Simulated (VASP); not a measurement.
Calculation: PBEsol GGA, VASP's PBE PAW potentials (set 64) (plane waves; VASP).

A VASP calculation is set up with these files.

### INCAR
```
SYSTEM = WSe
PREC = Accurate
ENCUT = 400
EDIFF = 1E-7
NELM = 100
ALGO = Normal
LREAL = .FALSE.
LASPH = .TRUE.
ISMEAR = 0
SIGMA = 0.05
GGA = PS
LMAXMIX = 6
LWAVE = .FALSE.
LCHARG = .FALSE.
LORBIT = 11
ICHARG = 11
```

**KPOINTS**
```
k-points along high-symmetry lines
10
Line-mode
Reciprocal
  0.000000   0.000000   0.000000 ! GAMMA
  0.500000   0.000000   0.000000 ! M

  0.500000   0.000000   0.000000 ! M
  0.333333   0.333333   0.000000 ! K

  0.333333   0.333333   0.000000 ! K
  0.000000   0.000000   0.000000 ! GAMMA

  0.000000   0.000000   0.000000 ! GAMMA
  0.000000   0.000000   0.500000 ! A

  0.000000   0.000000   0.500000 ! A
  0.500000   0.000000   0.500000 ! L

  0.500000   0.000000   0.500000 ! L
  0.333333   0.333333   0.500000 ! H

  0.333333   0.333333   0.500000 ! H
  0.000000   0.000000   0.500000 ! A

  0.500000   0.000000   0.500000 ! L
  0.500000   0.000000   0.000000 ! M

  0.333333   0.333333   0.500000 ! H
  0.333333   0.333333   0.000000 ! K
```

### POSCAR
```
WSe
3.0662340
  1.0000000825   0.0000000000   0.0000000000
 -0.5000000413   0.8660254794   0.0000000000
  0.0000000000   0.0000000000   2.7936582398
W Se
2 2
Cart
 -0.0000005000   0.5773506083   0.1058631991
  0.5000005413   0.2886748711   1.5026923190
 -0.0000005000   0.5773506083   0.9417586409
  0.5000005413   0.2886748711   2.3385877608
```

POTCAR, in this order: W_sv Se (PBE.64 set). Program: vasp_std. Read from the step before: CHGCAR.

Output of the run:

File OSZICAR:
```
       N       E                     dE             d eps       ncg     rms          rms(c)
DAV:   1     0.374794699005E+03    0.37479E+03   -0.20749E+04  4624   0.146E+03
DAV:   2    -0.160984918195E+02   -0.39089E+03   -0.38632E+03  4968   0.446E+02
DAV:   3    -0.334254723356E+02   -0.17327E+02   -0.17068E+02  5624   0.881E+01
DAV:   4    -0.336989713538E+02   -0.27350E+00   -0.27170E+00  4880   0.117E+01
DAV:   5    -0.337051481433E+02   -0.61768E-02   -0.61741E-02  5880   0.150E+00
DAV:   6    -0.337052474546E+02   -0.99311E-04   -0.99308E-04  4984   0.217E-01
DAV:   7    -0.337052502958E+02   -0.28412E-05   -0.28410E-05  5880   0.362E-02
DAV:   8    -0.337052503862E+02   -0.90354E-07   -0.89624E-07  4592   0.667E-03
   1 F= -.33705250E+02 E0= -.33703139E+02  d E =-.422326E-02
```

File OUTCAR:
```
 val. band max:        8.8645354296   @ k =   0.2593   0.2593   0.0000

 cond. band min:       8.8770734296   @ k =   0.3333   0.3333   0.1111



 k-point     1 :       0.0000    0.0000    0.0000
  band No.  band energies     occupation
      1     -65.5032      2.00000
      2     -65.5031      2.00000
      3     -29.9071      2.00000
      4     -29.8907      2.00000
      5     -29.4432      2.00000
      6     -29.4432      2.00000
      7     -29.4426      2.00000
      8     -29.4426      2.00000
      9      -7.8206      2.00000
     10      -7.1250      2.00000
     11       0.0639      2.00000
     12       2.0494      2.00000
     13       5.5615      2.00000
     14       5.6965      2.00000
     15       6.5913      2.00000
     16       6.5913      2.00000
     17       6.8741      2.00000
     18       6.8741      2.00000
     19       8.7285      1.99996
     20       8.7285      1.99996
     21       9.3967      0.00000
     22       9.3967      0.00000
     23      11.1764      0.00000
     24      11.1764      0.00000

 k-point     2 :       0.0556    0.0000    0.0000
  band No.  band energies     occupation
      1     -65.5023      2.00000
      2     -65.5023      2.00000
      3     -29.9047      2.00000
      4     -29.8885      2.00000
      5     -29.4571      2.00000
      6     -29.4565      2.00000
      7     -29.4465      2.00000
      8     -29.4459      2.00000
      9      -7.7678      2.00000
     10      -7.0809      2.00000
     11       0.1420      2.00000
     12       2.1057      2.00000
     13       5.4587      2.00000
     14       5.7140      2.00000
     15       6.5617      2.00000
     16       6.5930      2.00000
     17       6.6960      2.00000
     18       6.9000      2.00000
     19       8.6092      2.00000
     20       8.7117      2.00000
     21       9.2530      0.00000
     22       9.3680      0.00000
     23      10.9538      0.00000
     24      11.1854      0.00000

...
```

This cell is a metal in this run: the "val. band max" and "cond. band min" are only the sampled levels nearest the Fermi level on either side, and their small difference is no band gap. The density is held fixed in this step, so its total energy and stress have no physical meaning. Unless said otherwise, spin-orbit coupling is left out, though it shifts the bands of the heavy elements here.

The structure was generated: WSe was put into the wurtzite type (P6_3mc), which need not be its known phase. It was relaxed first, which changed the volume by -50 %.
